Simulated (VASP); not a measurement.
The cell holds one Sr (fcc) (210) slab, with vacuum along c, ions free to move until forces fall under 0.03 eV/Å, no reconstruction beyond this cell, dipole correction on.

Here is the system:

```xyz
12
Lattice="7.3722 0.0000 0.0000 4.9148 5.4949 0.0000 0.0000 0.0000 31.0021" Properties=species:S:1:pos:R:3 pbc="T T T"
Sr     4.2869     1.9171     8.1045
Sr     7.9830     3.5701     9.4757
Sr    11.6736     5.2206    10.7667
Sr     3.0873     1.3807    12.1097
Sr     6.7627     3.0244    13.4754
Sr    10.4475     4.6723    14.8187
Sr     1.8395     0.8227    16.1834
Sr     5.5243     2.4705    17.5267
Sr     9.1997     4.1142    18.8924
Sr     0.6134     0.2743    20.2355
Sr     4.3041     1.9248    21.5265
Sr     8.0001     3.5778    22.8976
```

All values below come from PBE GGA, VASP's PBE PAW potentials (set 64) (plane waves; VASP). Run with 400 eV cut-off, 5×5×1 Γ-centred mesh, first-order Methfessel-Paxton smearing of 0.10 eV, potentials Sr_sv.

Slab and bulk use different k-meshes, so the surface energy is good to a few per cent at best.

Q: Predict its surface energy, work function, band gap (on the k-mesh).

A: 
| Quantity | Result |
|---|---|
| surface energy | 0.41 J/m^2 |
| work function | 2.52 eV |
| band gap (on the k-mesh) | none (metal, semimetal or under 0.01 eV) |

The cell is a thin slab with vacuum, built from Sr (fcc): (210) face.
